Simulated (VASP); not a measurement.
CdSe (wurtzite):

```xyz
4
Lattice="2.1500 -3.7239 0.0000 2.1500 3.7239 0.0000 0.0000 0.0000 7.0100" Properties=species:S:1:pos:R:3 pbc="T T T"
Cd     2.1500    -1.2413     3.5050
Cd     2.1500     1.2413     0.0000
Se     2.1500    -1.2413     6.1408
Se     2.1500     1.2413     2.6358
```

The lowest empty band near Γ, direction in plane, from mBJ (TB09) with spin-orbit coupling in VASP (PAW); its two spin partners are averaged. The gap over the points computed is 1.91 eV, and the next band on that side lies 1.30 eV away at the edge.

Run with 400 eV cut-off, 7×7×4 Γ-centred mesh, Gaussian smearing of 0.050 eV, potentials Cd Se.

```
distance from the edge in k (1/Å)  distance in energy (meV)
---------------------------------  ------------------------
0.012                                                   3.1
0.018                                                   7.0
0.025                                                  13.5
0.035                                                  26.1
0.050                                                  52.6
0.070                                                 100.3
```

### Question
Fit E(1 + αE) = ħ²k²/2m* (ħ²/2m0 = 3.810 eV Å²) and predict the row at 0.095 1/Å.

### Answer
Least squares on the energies gives the electron mass m* = 0.176 m0 and α = 0.59 per eV, and so 177.1 meV. The run gave 177.1 meV, -0.0 meV from the fit.

Left out are points under 3 meV from the edge, since the levels carry 0.1 meV, and points farther than half the way to the next band.

The compound is CdSe in the wurtzite structure. The cell was not relaxed at this level.
